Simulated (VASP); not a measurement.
```xyz
2
Lattice="0.0000 3.1889 3.2642 3.1683 0.0000 3.2642 3.1683 3.1889 0.0000" Properties=species:S:1:pos:R:3 pbc="T T T"
Hg     0.0000     0.0000     0.0000
Te     1.6373     1.5944     1.6321
```

The base run (VASP): PBE GGA, plane waves, VASP's PBE PAW potentials (set 64). Settings: 400 eV cut-off, 7×7×7 Γ-centred mesh, Gaussian smearing of 0.050 eV, PREC = Accurate, LASPH = .TRUE., LREAL = .FALSE., potentials Hg Te.

One setting is varied; ΔE counts from the base run. The base run took about 80 core-seconds. Times come from single runs on busy shared machines, so they are rough: good to a factor of about 2.

Pressures at a finite cut-off, here 400 eV, hold a Pulay part, which wasn't tested here.

```
setting           cost over the base run  electronic steps  ΔE (meV/atom)  pressure (GPa)
----------------  ----------------------  ----------------  -------------  --------------
PREC = Low          within a factor of 2                13           -0.2            5.05
PREC = Normal       within a factor of 2                13            0.0            5.07
LASPH = .FALSE.     within a factor of 2                13            0.6            5.08
base run                       reference                13            0.0            5.07
ADDGRID = .TRUE.    within a factor of 2                13            0.0            5.07
PREC = Single       within a factor of 2                13            0.0            5.07
LREAL = Auto        within a factor of 2                13           -0.4            5.07
```

Left out are runs that failed, have no time on record or changed the cell.

The compound is HgTe in the zinc blende structure. The cell was not relaxed at this level, it is distorted from the ideal structure.
